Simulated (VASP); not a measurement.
Data:

```
ZrN
1.0
    0.00000     2.22756     2.35744
    2.28030     0.00000     2.35744
    2.28030     2.22756     0.00000
Zr N
1 1
Cartesian
  0.00000   0.00000   0.00000
  2.33935   2.22756   2.35744
```

All values below come from PBE GGA, VASP's PBE PAW potentials (set 64) (plane waves; VASP). Numerical set-up: 520 eV cut-off, 12×12×12 Γ-centred mesh, first-order Methfessel-Paxton smearing of 0.10 eV, potentials Zr_sv N.

Task: Predict the energy per atom (σ→0), pressure, band gap (on the k-mesh) with the smallest direct gap where there is one.

Result: 
```yaml
band gap (on the k-mesh): none (metal, semimetal or under 0.01 eV)
energy per atom (σ→0): -10.149 eV/atom
pressure: 5.24 GPa
```

Only differences to runs with the same potentials and settings are physical.

The compound is ZrN in the rock salt structure. The cell was not relaxed at this level, atoms are displaced from their ideal sites. The electron count is odd and the run is not spin-polarised, which forces a metal.
